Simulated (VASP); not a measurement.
A convergence study with VASP on Pd (fcc): one setting is varied, all else stays as given below, so the limit is that of these other settings.

```xyz
1
Lattice="0.0000 1.9450 1.9450 1.9450 0.0000 1.9450 1.9450 1.9450 0.0000" Properties=species:S:1:pos:R:3 pbc="T T T"
Pd     0.0000     0.0000     0.0000
```

Calculation: PBEsol GGA, VASP's PBE PAW potentials (set 64) (plane waves; VASP). The tightest run used: 550 eV cut-off, 26×26×26 Γ-centred mesh, first-order Methfessel-Paxton smearing of 0.10 eV, potentials Pd.

Q: The settings run are 1×1×1 mesh; 2×2×2 mesh; 3×3×3 mesh; 4×4×4 mesh; 5×5×5 mesh; 6×6×6 mesh; 7×7×7 mesh; 8×8×8 mesh; 10×10×10 mesh; 11×11×11 mesh; 12×12×12 mesh; 13×13×13 mesh; 14×14×14 mesh; 15×15×15 mesh; 16×16×16 mesh; 17×17×17 mesh; 19×19×19 mesh; 20×20×20 mesh; 21×21×21 mesh; 22×22×22 mesh; 23×23×23 mesh; 25×25×25 mesh; 26×26×26 mesh. From which on does the stress (every component) stay within 0.5 GPa of the tightest run?

A: From 12×12×12 mesh on: it is off by 0.24 there and by no more than 0.5 in any finer run, while 11×11×11 mesh is off by 0.53.
```csv
setting,E (eV/atom),pressure (GPa),irreducible k-points,difference judged (GPa)
1×1×1 mesh,-13.3453,-68.02,1,65.24
2×2×2 mesh,-2.5022,55.93,3,58.71
3×3×3 mesh,-5.0954,9.56,4,12.34
4×4×4 mesh,-6.1021,-2.84,8,0.06
5×5×5 mesh,-5.7952,-0.06,10,2.71
6×6×6 mesh,-5.9748,-4.12,16,1.34
7×7×7 mesh,-5.9593,-1.88,20,0.89
8×8×8 mesh,-5.9338,-1.67,29,1.10
10×10×10 mesh,-5.9732,-2.89,47,0.11
11×11×11 mesh,-5.9432,-2.25,56,0.53
12×12×12 mesh,-5.9627,-3.02,72,0.24
13×13×13 mesh,-5.9612,-2.54,84,0.24
14×14×14 mesh,-5.9470,-2.51,104,0.27
15×15×15 mesh,-5.9653,-2.91,120,0.13
16×16×16 mesh,-5.9583,-2.57,145,0.21
17×17×17 mesh,-5.9528,-2.78,165,0.01
19×19×19 mesh,-5.9559,-2.57,220,0.20
20×20×20 mesh,-5.9575,-2.84,256,0.06
21×21×21 mesh,-5.9605,-2.70,286,0.08
22×22×22 mesh,-5.9562,-2.62,328,0.15
23×23×23 mesh,-5.9586,-2.83,364,0.05
25×25×25 mesh,-5.9563,-2.67,455,0.11
26×26×26 mesh,-5.9591,-2.78,511,0.00
```

The compound is Pd in the fcc structure. The cell was not relaxed at this level.
